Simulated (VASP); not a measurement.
The input files of a VASP run:

**KPOINTS**
```
Automatic mesh
0
Gamma
6 6 6
0 0 0
```

### POSCAR
```
KCl
1
    0.0000000000     3.2079000000     3.2079000000
    3.2079000000     0.0000000000     3.2079000000
    3.2079000000     3.2079000000     0.0000000000
K Cl
1 1
Direct
 -0.0109105645   0.0109105645   0.0264970853
  0.5000000000   0.5000000000   0.5000000000
```

**INCAR**
```
SYSTEM = KCl
PREC = Accurate
ENCUT = 400
EDIFF = 1E-3
NELM = 100
ALGO = Normal
LREAL = .FALSE.
LASPH = .TRUE.
ISMEAR = 0
SIGMA = 0.05
GGA = PE
LWAVE = .FALSE.
LCHARG = .FALSE.
ISIF = 3
IBRION = 2
NSW = 40
EDIFFG = -0.001
```

POTCAR, in this order: K_sv Cl (PBE.64 set). Program: vasp_std.

Output of the run:

standard output:
```
...
 ZBRENT: accuracy reached
 bond charge predicted
       N       E                     dE             d eps       ncg     rms          rms(c)
DAV:   1    -0.680934228767E+01   -0.54560E-02   -0.90016E-02  1820   0.297E+00    0.400E-01
DAV:   2    -0.680586877695E+01    0.34735E-02   -0.76275E-03  2028   0.790E-01    0.152E-01
DAV:   3    -0.680518457213E+01    0.68420E-03   -0.21616E-03  2944   0.389E-01
  34 F= -.68051846E+01 E0= -.68051846E+01  d E =-.167627E-02
 ZBRENT: can't locate minimum, use default step
 trial-energy change:   -0.001676  1 .order   -0.001974   -0.002026   -0.001921
 bond charge predicted
       N       E                     dE             d eps       ncg     rms          rms(c)
DAV:   1    -0.684556814873E+01   -0.39699E-01   -0.82267E-01  1816   0.900E+00    0.120E+00
DAV:   2    -0.681500576589E+01    0.30562E-01   -0.70332E-02  2020   0.240E+00    0.450E-01
DAV:   3    -0.680880952617E+01    0.61962E-02   -0.19449E-02  2788   0.118E+00    0.337E-01
DAV:   4    -0.680893172342E+01   -0.12220E-03   -0.88341E-04  3064   0.180E-01
  35 F= -.68089317E+01 E0= -.68089317E+01  d E =-.542342E-02
 ZBRENT: increasing intervall
 bond charge predicted
       N       E                     dE             d eps       ncg     rms          rms(c)
DAV:   1    -0.695455169682E+01   -0.14574E+00   -0.33217E+00  1864   0.182E+01    0.242E+00
DAV:   2    -0.683416174317E+01    0.12039E+00   -0.27689E-01  1996   0.479E+00    0.891E-01
DAV:   3    -0.680949435932E+01    0.24667E-01   -0.78157E-02  2680   0.238E+00    0.620E-01
DAV:   4    -0.680987137587E+01   -0.37702E-03   -0.38008E-03  2988   0.365E-01
  36 F= -.68098714E+01 E0= -.68098714E+01  d E =-.636307E-02
 ZBRENT: increasing intervall
 bond charge predicted
       N       E                     dE             d eps       ncg     rms          rms(c)
DAV:   1    -0.737814789521E+01   -0.56865E+00   -0.13921E+01  1896   0.376E+01    0.495E+00
DAV:   2    -0.688101743354E+01    0.49713E+00   -0.11125E+00  1948   0.979E+00    0.183E+00
DAV:   3    -0.677818948913E+01    0.10283E+00   -0.33386E-01  2692   0.496E+00    0.119E+00
DAV:   4    -0.677978337549E+01   -0.15939E-02   -0.15319E-02  2928   0.714E-01    0.648E-01
DAV:   5    -0.678169119083E+01   -0.19078E-02   -0.61439E-03  3044   0.397E-01    0.145E-01
DAV:   6    -0.678185985574E+01   -0.16866E-03   -0.22310E-04  1884   0.168E-01
  37 F= -.67818599E+01 E0= -.67818599E+01  d E =0.216484E-01
 ZBRENT: bracketing found
 ZBRENT: interpolating
 bond charge predicted
       N       E                     dE             d eps       ncg     rms          rms(c)
DAV:   1    -0.719630214509E+01   -0.41461E+00   -0.91603E+00  1900   0.301E+01    0.464E+00
DAV:   2    -0.688167133757E+01    0.31463E+00   -0.79213E-01  2372   0.805E+00    0.163E+00
DAV:   3    -0.680811122538E+01    0.73560E-01   -0.19337E-01  2984   0.371E+00    0.136E+00
DAV:   4    -0.680788024269E+01    0.23098E-03   -0.98572E-03  3116   0.636E-01
  38 F= -.68078802E+01 E0= -.68078802E+01  d E =-.437194E-02
 ZBRENT: interpolating
 bond charge predicted
       N       E                     dE             d eps       ncg     rms          rms(c)
DAV:   1    -0.682248910435E+01   -0.14378E-01   -0.25728E-01  1712   0.515E+00    0.822E-01
DAV:   2    -0.681187525694E+01    0.10614E-01   -0.20113E-02  1788   0.128E+00    0.238E-01
DAV:   3    -0.681009040006E+01    0.17849E-02   -0.62186E-03  2868   0.662E-01    0.163E-01
DAV:   4    -0.681012513158E+01   -0.34732E-04   -0.25464E-04  2168   0.106E-01
  39 F= -.68101251E+01 E0= -.68101251E+01  d E =-.661683E-02
 ZBRENT: accuracy reached
 bond charge predicted
       N       E                     dE             d eps       ncg     rms          rms(c)
DAV:   1    -0.682169633179E+01   -0.11606E-01   -0.23844E-01  1792   0.492E+00    0.704E-01
DAV:   2    -0.681269497980E+01    0.90014E-02   -0.21000E-02  2104   0.131E+00    0.243E-01
DAV:   3    -0.681087853569E+01    0.18164E-02   -0.55693E-03  2800   0.631E-01    0.188E-01
DAV:   4    -0.681089016164E+01   -0.11626E-04   -0.23141E-04  2368   0.994E-02
  40 F= -.68108902E+01 E0= -.68108902E+01  d E =-.765030E-03
 trial-energy change:   -0.000765  1 .order   -0.001573   -0.001916   -0.001230
```

OUTCAR:
```
------------------------ aborting loop because EDIFF is reached ----------------------------------------
  FORCE on cell =-STRESS in cart. coord.  units (eV):
  Direction    XX          YY          ZZ          XY          YZ          ZX
  --------------------------------------------------------------------------------------
  Total        0.1343603      0.1165713      0.1106945      0.0004800      0.0000000      0.0000000
  in kB        3.3294322      2.8886236      2.7429962      0.0118936      0.0000000      0.0000000
  external PRESSURE =       2.9870173 kB  Pullay stress =       0.0000000 kB
  volume of cell :       64.66
      direct lattice vectors                 reciprocal lattice vectors
    -0.000229472  3.187205576  3.188774146    -0.157172894  0.156865919  0.156800067
     3.180881081 -0.000329677  3.188774146     0.157172894 -0.156865919  0.156800067
     3.180651609  3.186875899  0.000000000     0.157205412  0.156888554 -0.156800067
  FREE ENERGIE OF THE ION-ELECTRON SYSTEM (eV)
  ---------------------------------------------------
  free  energy   TOTEN  =        -6.8108901616 eV

  energy  without entropy=       -6.8108901616  energy(sigma->0) =       -6.81089016
```
(Selected blocks of OUTCAR.)

Q: Read input and log: which fault does this run have?
A. ALGO = VeryFast starts from random orbitals with almost no delay (NELMDL = -1)
B. EDIFF is too loose for the force threshold
C. EDIFFG is positive, so the stop tests the energy change and not the forces
D. NSW is too small for the relaxation to finish

A: B, EDIFF is too loose for the force threshold. The run did not converge; its last values are not results. Against the sound run, the energy per atom (σ→0) is nearly the same; the pressure rises by 0.30 GPa; the band gap rises by 0.02 eV; the volume decreases by 0.6 %.

To mend it, set EDIFF = 1E-7.

The mended run (PBE GGA, plane waves, VASP's PBE PAW potentials (set 64)) converges, and its OSZICAR ends with
```
  13 F= -.68110464E+01 E0= -.68110464E+01  d E =-.178640E-05
```

The compound is KCl in the rock salt structure. In the starting cell atoms are displaced from their ideal sites.
